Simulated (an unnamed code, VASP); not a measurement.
## Cross-check of PtS2 between VASP and the unnamed code

Aim: how closely do two programs agree when they are given the same cell, functional and k mesh? The cell is generated by rule, not measured, and may not be a known phase. The cell is taken from a series of runs on this material, whose earlier steps may have relaxed, scaled, displaced or heated it; both programs get it as it stands.

Program: the unnamed code. Level of theory: plane waves, with VASP 6.6.1 beside it; PBE. Results are calculated unless marked as measured.

### Step 1. Starting point

It takes space group P4_2/mnm (No. 136, tetragonal). The conventional cell has a = 5.452 Å, b = 5.452 Å, c = 3.821 Å, α = 90.00°, β = 90.00°, γ = 90.00°. Pt has 6 S at 2.39 to 2.41 Å nearest. S has 3 Pt at 2.39 to 2.41 Å nearest. Farther neighbours and most contacts between anions are not listed.

### Step 2. VASP: relaxation of cell and atoms, PBE, pair 1

The relaxed volume is the usual yardstick between codes: in a stiff, nearly cubic crystal its relative difference is about their pressure difference at one cell divided by the bulk modulus.

Lines of VASP's logs that name or quote its potential files are left out.

The input, INCAR:

```
SYSTEM = PtS2
PREC = Accurate
ENCUT = 500
EDIFF = 1E-07
NELM = 120
ISMEAR = 1
SIGMA = 0.15
LREAL = .FALSE.
ALGO = Normal
GGA = PE
NBANDS = 28
LASPH = .TRUE.
LORBIT = 11
LWAVE = .FALSE.
LCHARG = .FALSE.
ISIF = 3
IBRION = 2
NSW = 80
EDIFFG = -0.005
GGA_COMPAT = .FALSE.
NELMIN = 4
KPAR = 2
```

The input, POSCAR:

```
PtS2
1.0
    5.4520930000      0.0000000000      0.0000000000
    0.0000000000      5.4520930000      0.0000000000
    0.0000000000      0.0000000000      3.8208960000
Pt S
2 4
Direct
    0.0000000000      0.0000000000      0.0000000000
    0.4999999083      0.4999999083      0.5000000000
    0.3099479411      0.3099479411      0.0000000000
    0.6900520589      0.6900520589      0.0000000000
    0.8099480328      0.1900519672      0.5000000000
    0.1900519672      0.8099480328      0.5000000000
```

The input, KPOINTS:

```
Automatic mesh
0
Gamma
6 6 8
0 0 0
```

Potentials, in the order of the species: Pt and S (PBE family, release 64).

Run with:

```sh
$ mpirun -np 2 vasp_std
```

Numbers of over 12 decimals in the logs are rounded to 6 here.

The program printed:

```text
[banner, memory and clock lines left out]
running    2 mpi-ranks, on    1 nodes
 distrk:  each k-point on    1 cores,    2 groups
 distr:  one band on    1 cores,    1 groups

 POSCAR found type information on POSCAR PtS
 POSCAR found :  2 types and       6 ions
 LDA part: xc-table for (Slater+PW92), standard interpolation
 POSCAR, INCAR and KPOINTS ok, starting setup
 FFT: planning ... GRIDC
 FFT: planning ... GRID_SOFT
 FFT: planning ... GRID
 WAVECAR not read
 entering main loop
       N       E                     dE             d eps       ncg     rms          rms(c)
DAV:   1     0.249854151271E+03    0.24985E+03   -0.20318E+04  2816   0.137E+03
DAV:   2    -0.164779603417E+02   -0.26633E+03   -0.25925E+03  3476   0.266E+02
DAV:   3    -0.319927608124E+02   -0.15515E+02   -0.15166E+02  3332   0.646E+01
DAV:   4    -0.323293041793E+02   -0.33654E+00   -0.33544E+00  3420   0.105E+01
DAV:   5    -0.323361037723E+02   -0.67996E-02   -0.67965E-02  3324   0.149E+00    0.244E+01
DAV:   6    -0.299325749858E+02    0.24035E+01   -0.26144E+01  3004   0.374E+01    0.213E+01
DAV:   7    -0.288631090962E+02    0.10695E+01   -0.47367E+00  2956   0.176E+01    0.921E+00
DAV:   8    -0.288489867453E+02    0.14122E-01   -0.47888E-01  3104   0.336E+00    0.270E+00
DAV:   9    -0.288332783031E+02    0.15708E-01   -0.46399E-02  3172   0.176E+00    0.785E-01
DAV:  10    -0.288332251473E+02    0.53156E-04   -0.60829E-03  3080   0.443E-01    0.285E-01
DAV:  11    -0.288331432576E+02    0.81890E-04   -0.12051E-03  3112   0.234E-01    0.543E-02
DAV:  12    -0.288331302868E+02    0.12971E-04   -0.20150E-04  3080   0.111E-01    0.129E-02
DAV:  13    -0.288331289963E+02    0.12905E-05   -0.96427E-06  3144   0.204E-02    0.480E-03
DAV:  14    -0.288331291617E+02   -0.16541E-06   -0.11165E-06  3300   0.675E-03    0.211E-03
DAV:  15    -0.288331290973E+02    0.64401E-07   -0.42337E-08  1624   0.135E-03
   1 F= -.28833129E+02 E0= -.28832349E+02  d E =-.288331E+02
 curvature:   0.00 expect dE= 0.000E+00 dE for cont linesearch  0.000E+00
 trial: gam= 0.00000 g(F)=  0.179E-04 g(S)=  0.156E-02 ort = 0.000E+00 (trialstep = 0.100E+01)
 search vector abs. value=  0.157E-02
 bond charge predicted
       N       E                     dE             d eps       ncg     rms          rms(c)
DAV:   1    -0.288442678684E+02   -0.11139E-01   -0.21662E-01  3044   0.323E+00    0.712E-01
DAV:   2    -0.288361736790E+02    0.80942E-02   -0.51321E-02  2936   0.187E+00    0.623E-01
DAV:   3    -0.288334905781E+02    0.26831E-02   -0.55078E-03  2892   0.632E-01    0.214E-01
DAV:   4    -0.288330145878E+02    0.47599E-03   -0.26552E-03  2900   0.217E-01    0.905E-02
DAV:   5    -0.288330144256E+02    0.16216E-06   -0.10614E-04  3108   0.747E-02    0.683E-02
DAV:   6    -0.288330299421E+02   -0.15517E-04   -0.25709E-05  2952   0.322E-02    0.104E-02
DAV:   7    -0.288330285893E+02    0.13529E-05   -0.25905E-06  3148   0.951E-03    0.604E-03
DAV:   8    -0.288330285368E+02    0.52477E-07   -0.55782E-07  2912   0.428E-03
   2 F= -.28833029E+02 E0= -.28832440E+02  d E =0.100561E-03
 trial-energy change:    0.000101  1 .order    0.000129   -0.001574    0.001831
 step:   0.4746(harm=  0.4622)  dis= 0.00016  next Energy=   -28.833506 (dE=-0.376E-03)
 bond charge predicted
       N       E                     dE             d eps       ncg     rms          rms(c)
DAV:   1    -0.288366400062E+02   -0.36114E-02   -0.59862E-02  3040   0.169E+00    0.374E-01
DAV:   2    -0.288344275233E+02    0.22125E-02   -0.14457E-02  2932   0.992E-01    0.336E-01
DAV:   3    -0.288336549575E+02    0.77257E-03   -0.15709E-03  2888   0.337E-01    0.119E-01
DAV:   4    -0.288335149098E+02    0.14005E-03   -0.75362E-04  2880   0.115E-01    0.475E-02
DAV:   5    -0.288335100655E+02    0.48443E-05   -0.33849E-05  3104   0.422E-02    0.359E-02
DAV:   6    -0.288335048606E+02    0.52049E-05   -0.82309E-06  2940   0.193E-02    0.514E-03
DAV:   7    -0.288335049658E+02   -0.10520E-06   -0.75448E-07  3092   0.514E-03    0.328E-03
DAV:   8    -0.288335048695E+02    0.96300E-07   -0.13384E-07  1516   0.221E-03
   3 F= -.28833505E+02 E0= -.28832814E+02  d E =-.375772E-03
 curvature:  -0.23 expect dE=-0.181E-05 dE for cont linesearch -0.137E-06
 trial: gam= 0.02439 g(F)=  0.556E-06 g(S)=  0.729E-05 ort =-0.305E-04 (trialstep = 0.895E+00)
 search vector abs. value=  0.729E-05
 reached required accuracy - stopping structural energy minimisation
```

OUTCAR, selected parts (step 2):

```text
ion  position               nearest neighbor table
   1  0.000  0.000  0.000-   3 2.39   4 2.39   5 2.41   6 2.41   5 2.41   6 2.41
   2  0.500  0.500  0.500-   5 2.39   6 2.39   3 2.41   3 2.41   4 2.41   4 2.41
   3  0.310  0.310  0.000-   1 2.39   2 2.41   2 2.41
   4  0.690  0.690  0.000-   1 2.39   2 2.41   2 2.41
   5  0.810  0.190  0.500-   2 2.39   1 2.41   1 2.41
   6  0.190  0.810  0.500-   2 2.39   1 2.41   1 2.41

  LATTYP: Found a simple tetragonal cell.
 ALAT       =     5.4520930000
 C/A-ratio  =     0.7008126971

 Subroutine GETGRP returns: Found 16 space group operations
 (whereof  8 operations were pure point group operations)

The static configuration has the point symmetry D_2h.
 The point group associated with its full space group is D_4h.

 Found     50 irreducible k-points:

   k-points           NKPTS =     50   k-points in BZ     NKDIM =     50   number of bands    NBANDS=     28

   dimension x,y,z NGX =    40 NGY =   40 NGZ =   28
   dimension x,y,z NGXF=    80 NGYF=   80 NGZF=   56

   ENCUT  =  500.0 eV  36.75 Ry    6.06 a.u.   9.94  9.94  6.97*2*pi/ulx,y,z

   NELECT =      44.0000    total number of electrons

 k-points in reciprocal lattice and weights: Automatic mesh
   0.00000000  0.00000000  0.00000000       0.003
   0.16666667  0.00000000  0.00000000       0.014
   0.33333333  0.00000000  0.00000000       0.014
   0.50000000  0.00000000  0.00000000       0.007
   0.16666667  0.16666667  0.00000000       0.014
   0.33333333  0.16666667  0.00000000       0.028
   0.50000000  0.16666667  0.00000000       0.014
   0.33333333  0.33333333  0.00000000       0.014
   0.50000000  0.33333333  0.00000000       0.014
[...]
0.50000000  0.33333333  0.50000000       0.014
   0.50000000  0.50000000  0.50000000       0.003

 average (electrostatic) potential at core
       1 -68.9435       2 -68.9434       3 -85.8873       4 -85.8873       5 -85.8873
       6 -85.8873

 E-fermi :   6.0242

 k-point     1 :       0.0000    0.0000    0.0000
  band No.  band energies     occupation
    ...
     18       4.6903      2.00000
     19       4.7458      2.00000
     20       5.6355      2.00153
     21       5.8866      2.02852
     22       5.8866      2.02851
     23       6.2684     -0.04356
     24       8.6283     -0.00000
     25       8.6283     -0.00000
     26       8.8370     -0.00000
     27      10.4367      0.00000
    ...

 k-point     2 :       0.1667    0.0000    0.0000
  band No.  band energies     occupation
    ...
     17       3.1472      2.00000
     18       4.5467      2.00000
     19       4.7400      2.00000
     20       5.5076      2.00001
     21       5.5730      2.00018
     22       6.1014      0.24342
     23       6.4157     -0.00140
     24       8.4279     -0.00000
     25       8.5495     -0.00000
     26       9.0132     -0.00000
    ...

 k-point     3 :       0.3333    0.0000    0.0000
  band No.  band energies     occupation
    ...
     18       4.5856      2.00000
     19       4.5939      2.00000
     20       4.9840      2.00000
     21       5.4466      2.00000
     22       5.7321      2.01889
     23       7.3748     -0.00000
     24       8.1623     -0.00000
     25       8.3530     -0.00000
     26       8.9209     -0.00000
     27      10.8502      0.00000
    ...

  Total       -0.0104872     -0.0104872      0.0261983     -0.0000000      0.0000000      0.0000000
  in kB       -0.1483624     -0.1483624      0.3706282     -0.0000000      0.0000000      0.0000000
  external PRESSURE =       0.0246344 kB  Pullay stress =       0.0000000 kB

  energy-cutoff  :      500.00
  volume of cell :      113.25
      direct lattice vectors                 reciprocal lattice vectors
     5.447471096  0.000000000  0.000000000     0.183571419 -0.000000000  0.000000000
     0.000000000  5.447471096  0.000000000    -0.000000000  0.183571419  0.000000000
     0.000000000  0.000000000  3.816407743     0.000000000  0.000000000  0.262026510

 POSITION                                       TOTAL-FORCE (eV/Angst)
 -----------------------------------------------------------------------------------
      0.00000      0.00000      0.00000         0.000000     -0.000000      0.000000
      2.72374      2.72374      1.90820        -0.000000     -0.000000      0.000000
      1.68859      1.68859      0.00000        -0.001200     -0.001200      0.000000
      3.75888      3.75888      0.00000         0.001200      0.001200      0.000000
      4.41232      1.03515      1.90820        -0.001200      0.001200      0.000000
      1.03515      4.41232      1.90820         0.001200     -0.001200      0.000000
 -----------------------------------------------------------------------------------
    total drift:                                0.000183      0.000183     -0.000003

  FREE ENERGIE OF THE ION-ELECTRON SYSTEM (eV)
  ---------------------------------------------------
  free  energy   TOTEN  =       -28.8335048695 eV

  energy  without entropy=      -28.8314336196  energy(sigma->0) =      -28.83281445

 reached required accuracy - stopping structural energy minimisation

 total charge
# of ion       s       p       d       tot
------------------------------------------
    1        0.651   0.703   7.984   9.338
    2        0.651   0.703   7.984   9.338
    3        1.357   2.264   0.000   3.621
    4        1.357   2.264   0.000   3.621
    5        1.357   2.264   0.000   3.621
    6        1.357   2.264   0.000   3.621
--------------------------------------------------
tot          6.730  10.461  15.968  33.159

[... 3 further parts left out ...]
```

CONTCAR:

```
PtS2
   1.00000000000000
     5.4474710960883979    0.0000000000000000    0.0000000000000000
     0.0000000000000000    5.4474710960883979    0.0000000000000000
     0.0000000000000000    0.0000000000000000    3.8164077425158847
  Pt              S
     2     4
Direct
     0.0000000000000000    0.0000000000000000    0.0000000000000000
     0.4999999082999977    0.4999999082999977    0.5000000000000000
     0.3099764971415097    0.3099764971415097    0.0000000000000000
     0.6900235028584902    0.6900235028584902    0.0000000000000000
     0.8099765888415120    0.1900234111584880    0.5000000000000000
     0.1900234111584880    0.8099765888415120    0.5000000000000000
```

The run keeps the 16 symmetry operations of its start, so it cannot find a distortion of lower symmetry.

### Step 3. The unnamed code: relaxation of cell and atoms, PBE, pair 1

The unnamed code runs on its default PAW (the set named soft_2) files.

The same cell, functional, mesh and smearing now go to the unnamed code, which takes its cutoff from its data sets.

The input, input.yaml:

```yaml
crystal:
  lattice:
    - [5.4520929562, 0.0, 0.0]
    - [0.0, 5.4520929562, 0.0]
    - [0.0, 0.0, 3.8208958858]
  atoms:
    - { symbol: Pt, position: [0.0, 0.0, 0.0] }
    - { symbol: Pt, position: [0.5, 0.5, 0.5] }
    - { symbol: S, position: [0.3099480023, 0.3099480023, 0.0] }
    - { symbol: S, position: [0.6900519977, 0.6900519977, 0.0] }
    - { symbol: S, position: [0.8099480023, 0.1900519977, 0.5] }
    - { symbol: S, position: [0.1900519977, 0.8099480023, 0.5] }
kpoints:
  mp_grid: { grid: [6, 6, 8] }
hamiltonian:
  xc: pbe
scf:
  occupations: { method: methfessel_paxton, width: 0.15 }
output:
  forces: true
  stress: true
  eigenvalues: true
relax:
  adjacent_minimum: "off"
  f_tol: 0.001
  max_steps: 60
  cell: { stress_tol: 0.01 }
```

Run with:

```sh
$ dft run input.yaml --threads 8 --pin off --max-ram 14336MiB --backend cpu --events-out ev --progress --plain --runs-dir out
```

The program printed:

```text
Engine: dft, aarch64-unknown-linux-gnu
Pseudopotentials: kind: paw
Pseudopotential: Pt, paw, valence charge 18, recommended cutoff 420 eV (normal), Pt.paw
Pseudopotential: S, paw, valence charge 6, recommended cutoff 420 eV (normal), S.paw
Functional definition: PBE
  parameter kappa = 0.804
  parameter beta = 0.066725
  exchange = pbe_x(kappa = kappa, mu = beta*pi^2/3)
  correlation = pbe_c(beta = beta)
Crystal: 6 atoms, lattice volume = 113.577 Å³
Basis set: ecut = 420 eV, 2217 PW (Γ), exchange–correlation on 80×80×54 points (8 copies of the dense FFT grid, shifted against one another)
Bands: 36, of which v1, the nominal top of the filled ones, is band 30 counted from 1 (29 counted from 0)
Symmetry: 16 space group operations
Space group: P42/mnm (ITA 136), of the structure as read, at distance tolerance 4.8e-5 Å
k-points: 50 of 288
Non-local potential: Pt, projectors of the file, l = 0: 3, l = 1: 2, l = 2: 2, l = 3: 1
Non-local potential: S, projectors of the file, l = 0: 2, l = 1: 2, l = 2: 2
PAW form: soft (Blöchl's): semilocal exchange-correlation on the pseudo side does not see the compensation charge
PAW one-centre angular grid: Pt, 590 points (default); XC on 64 Gauss nodes
PAW one-centre angular grid: S, 110 points (default); XC on 64 Gauss nodes
Initial density: superposition of atomic densities (neutral atoms: chi_scale 0, normalization atom), corrected by the library's trained network
Initial wavefunctions: pseudopotential atomic-orbital guess
Functional: x = pbe(κ = 0.804, μ = 0.219515), c = pbe(β = 0.066725)
SCF iter   1: F=—  HF=-28654.455666 eV  |F-HF|=—  |Δ(HF+E_count)|=         —  Δρ=5.53e-3  dr2=3.38e-2  ethr=1.77e-3  ⟨swp⟩=6.0  Hψ=7238  notcnv=0
preconditioner: auto → Kerker (q_TF=auto, 2.453 Å⁻¹)  [metal: Δε(μ)=0.030 eV  Ē_g=8.275 eV  σ=0.150 eV  W_gap=0.17  n_scr=30 (ndim 8)  ℏωp=23.1 eV  f_vac=0.000  D(μ)=7.09/eV (n_scr^D=68)]
SCF iter   2: F=—  HF=-28654.452005 eV  |F-HF|=—  |Δ(HF+E_count)|=   3.66e-3  S|Δr|=    0.00e0  Δρ=2.77e-3  dr2=9.89e-3  ethr=5.63e-5  ⟨swp⟩=1.4  Hψ=2303  notcnv=0
SCF iter   3: F=—  HF=-28654.450536 eV  |F-HF|=—  |Δ(HF+E_count)|=   1.47e-3  S|Δr|=    0.00e0  Δρ=4.61e-4  dr2=1.63e-4  ethr=1.65e-5  ⟨swp⟩=2.6  Hψ=2788  notcnv=0
SCF iter   4: F=—  HF=-28654.450560 eV  |F-HF|=—  |Δ(HF+E_count)|=   2.36e-5  S|Δr|=    0.00e0  Δρ=1.17e-4  dr2=2.61e-5  ethr=2.71e-7  ⟨swp⟩=2.2  Hψ=2881  notcnv=0
SCF iter   5: F=—  HF=-28654.450355 eV  |F-HF|=—  |Δ(HF+E_count)|=   2.05e-4  S|Δr|=    0.00e0  Δρ=3.40e-5  dr2=2.11e-6  ethr=4.35e-8  ⟨swp⟩=2.3  Hψ=2607  notcnv=0
SCF iter   6: F=—  HF=-28654.450357 eV  |F-HF|=—  |Δ(HF+E_count)|=   1.41e-6  S|Δr|=    0.00e0  Δρ=1.10e-5  dr2=1.97e-7  ethr=3.52e-9  ⟨swp⟩=2.0  Hψ=2730  notcnv=0
SCF iter   7: F=-28654.450357 eV  HF=-28654.450357 eV  |F-HF|=5.58e-9  |Δ(HF+E_count)|=   1.74e-7  S|Δr|=    0.00e0  Δρ=2.79e-6  dr2=1.11e-8  ethr=1.67e-10  ⟨swp⟩=6.8  Hψ=7046  notcnv=0
SCF 1 converged in 7 iterations: F = -28654.450357 eV  dr2 = 1.11e-8
  greatest PAW one-centre occupation: 1.000 electrons in one spin orbital (limit 2), on the Pt atom at site 1 (counted from 0), in its partial waves of l = 0
relax step   1: F+E_penalty+E_count = -28654.45035703 eV  Δ(F+E_penalty+E_count) = +0.000e0 eV  max|allowed force component| = 7.789e-4 eV/Å  Δτ_max = 0.0000 Å  P = -0.041 GPa  Ω = 113.577 Å³  (7 SCF iters, dr2 threshold 1.00e-7 eV, accepted)
[...]
relax step   2: F+E_penalty+E_count = -28654.45037020 eV  Δ(F+E_penalty+E_count) = -1.317e-5 eV  max|allowed force component| = 7.299e-4 eV/Å  Δτ_max = 0.0002 Å  P = +0.003 GPa  Ω = 113.533 Å³  energy of the carried Pulay correction = +7.380e-6 eV  (4 SCF iters, dr2 threshold 4.58e-9 eV, accepted)
[...]
relax step   3: F+E_penalty+E_count = -28654.45036405 eV  Δ(F+E_penalty+E_count) = +6.155e-6 eV  max|allowed force component| = 7.280e-4 eV/Å  Δτ_max = 0.0000 Å  P = +0.003 GPa  Ω = 113.533 Å³  stress off target by 5.16e-3 GPa  SCF on the basis re-selected at this cell (its energy is not comparable with the rows above)  (6 SCF iters)
basis re-selected at this cell: Δ(F+E_penalty+E_count) = +6.155e-6 eV, ΔP = +0.000 GPa vs the last step (what re-selecting the basis moved, of the pressure what is left beyond the Pulay correction that the steps carried, after the strain that the cell walked since its last selection, with what the two solves' SCF thresholds leave and, on support functions, any second-order correction that the steps lacked; it is no m [...]
SCF converged after 6 iterations
Stability not checked: this state was not tested for a lower state beside it, because cold or Methfessel-Paxton smearing, or corrected tetrahedra, fill the levels in a way that the test cannot read (fill_not_monotonic; see scf.lower_state_search)
Free energy (F): -28654.450364 eV
Harris-Foulkes:  -28654.450364 eV  (|F-HF|=7.28e-12)
Internal energy: -28654.447980 eV  (E = F + TS)
E sigma→0 (E₀):  -28654.449768 eV
Entropy (-TS):   -0.002384 eV (-0.397 meV/atom)
Fermi energy:    10.089610 eV
--- Per-component energies (eV) ---
  E_band       = -669.714132
  E_kinetic    = 1696.922119
  E_local      = -5720.392996  (includes V_loc(G=0)·N_el)
  E_nonlocal   = 511.457593
  E_hartree    = 2194.929763
  E_xc         = -909.613235
  E_vxc        = -952.414086  (∫ρ·V_xc dr)
  E_paw        = -21307.796375  (= ΣΔE_a)
  E_vpaw       = -595.146669  (= ΣTr[D̂ρ^β])
  E_aug_tail   = 0.000395  (compensation charges beyond the density's cutoff)
  E_ewald      = -5119.955244
  E_smearing   = -0.002384  (= −TS)
  E_closure    = -0.000000  (closes the sum)
  Σ components = -28654.450364   (vs F -28654.450364, Δ=0.00e0)
--- Forces (eV/Å), atoms counted from 1 ---
  atom   1  Pt     0.00000000     0.00000000     0.00000000
  atom   2  Pt    -0.00000000     0.00000000     0.00000000
  atom   3  S     -0.00072797    -0.00072797     0.00000000
  atom   4  S      0.00072797     0.00072797     0.00000000
  atom   5  S     -0.00072797     0.00072797     0.00000000
  atom   6  S      0.00072797    -0.00072797     0.00000000
  max |Σ_I F_I| component: 1.30e-17 eV/Å
--- Stress (GPa, compression-positive) ---
        0.001734       0.000000       0.000000
        0.000000       0.001734       0.000000
        0.000000       0.000000       0.005163
  P = ⅓ Tr σ = 0.0029 GPa (0.029 kbar)
--- Band table (eV; the first three rows and the last of 50) ---
  k-point 0: bands = [... 26 lower, 8.8003, 9.7020, 9.9471, 9.9471, 10.3332, 12.6829, 12.6829, 12.8956, ... 2 higher]
  k-point 1: bands = [... 26 lower, 9.2762, 9.6518, 9.9455, 9.9455, 10.1106, 12.1579, 12.1579, 12.5222, ... 2 higher]
  k-point 2: bands = [... 26 lower, 9.5150, 9.6391, 9.8907, 9.8907, 9.9790, 11.5188, 11.5188, 11.6361, ... 2 higher]
  k-point 49: bands = [... 26 lower, 9.6864, 9.6864, 9.7711, 9.7711, 11.1804, 11.1804, 11.2333, 11.2333, ... 2 higher]
--- Relaxed structure (2 steps of the walk, 2 accepted, 1 SCFs on fresh bases) ---
  F+E_penalty+E_count = -28654.45036405 eV   max|allowed force component| = 7.280e-4 eV/Å   (the final SCF, on the basis selected at the relaxed cell)
  cell:  # Å, volume = 113.5327 Å³
    - [5.450994, 0, 0.0]
    - [0, 5.450994, 0.0]
    - [0.0, 0.0, 3.820934]
  atoms:
    - { symbol: Pt, position: [0, 0, 0.0] }
    - { symbol: Pt, position: [0.5, 0.5, 0.500000] }
    - { symbol: S, position: [0.309971, 0.309971, 0.0] }
    - { symbol: S, position: [0.690029, 0.690029, 0.0] }
    - { symbol: S, position: [0.809971, 0.190029, 0.500000] }
    - { symbol: S, position: [0.190029, 0.809971, 0.500000] }
```

Run time: 3.9 s. Hardware: 8 threads of Arm Neoverse V2, shared host.

(Continued in part 2 of 2.)

[Lines on the potential files, build, host, timing and source positions are cut from VASP's logs without a mark.]

[Logs are printed without paths, hosts, clocks, repeated set-up lines and the standing remarks that a program may print on its own settings, such as how far it seeks lower states.]

[Hosts, paths, dates, database ids (printed as entryN), source tags and the programs' standing remarks are cut or masked in the printed files.]

[VASP runs that did not converge can be left out without a line of their own.]
